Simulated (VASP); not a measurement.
OSZICAR of a VASP run on V (space group Im-3m):

### OSZICAR
```
       N       E                     dE             d eps       ncg     rms          rms(c)
DAV:   1     0.113477504486E+02    0.11348E+02   -0.40946E+03    76   0.594E+02
DAV:   2    -0.449251648941E+01   -0.15840E+02   -0.15366E+02    62   0.124E+02
DAV:   3    -0.452764978081E+01   -0.35133E-01   -0.35073E-01    62   0.538E+00
DAV:   4    -0.452766887013E+01   -0.19089E-04   -0.19090E-04    62   0.128E-01
DAV:   5    -0.452766889526E+01   -0.25138E-07   -0.25064E-07    54   0.427E-03    0.457E+01
DAV:   6     0.864946694018E+00    0.53926E+01   -0.15774E+01    60   0.471E+01    0.143E+01
DAV:   7     0.818640881007E+00   -0.46306E-01   -0.75438E-03    60   0.953E-01    0.809E+00
DAV:   8     0.807640827588E+00   -0.11000E-01   -0.14595E-02    60   0.105E+00    0.705E-01
DAV:   9     0.812329959534E+00    0.46891E-02   -0.53936E-03    60   0.736E-01    0.144E-01
DAV:  10     0.812075128375E+00   -0.25483E-03   -0.14085E-05    60   0.344E-02    0.125E-01
DAV:  11     0.812178591206E+00    0.10346E-03   -0.24161E-04    60   0.162E-01    0.163E-02
DAV:  12     0.812176904450E+00   -0.16868E-05   -0.50667E-07    30   0.828E-03    0.606E-03
DAV:  13     0.812177880673E+00    0.97622E-06   -0.12947E-07    30   0.352E-03
   1 F= 0.81217788E+00 E0= 0.83908713E+00  d E =-.807277E-01
```

Which electronic solver shows in the log?

It is blocked Davidson (ALGO = Normal, or the opening steps of other solvers). The INCAR had ALGO = Normal.

How was spin treated?

Without spin polarisation: there is no mag entry.

Can the final energy be trusted as converged?

No. Only the electronic loop converged, with EDIFF = 1E-6, NELM = 100 (PBE GGA, plane waves, VASP's PBE PAW potentials (set 64)). The cutoff of 150 eV is far too low for V with its 3s and 3p electrons in the valence, and a 2×2×2 mesh is far too coarse for a metal. The positive final energy is an artefact of such settings, not a property of V.

The structure comes from a computed database's V entry; how it stands against other phases isn't given here. The cell was not relaxed at this level. The k-mesh is coarse (spacing up to 1.47 per Å, 2π included), so the numbers may not be converged in it. The run is one of a series of settings (ENCUT = 150, SIGMA = 0.5, KPOINTS 2×2×2 Γ-centred mesh against the base run), some of them coarse on purpose. The run is not spin-polarised, so no magnetic state was tried.
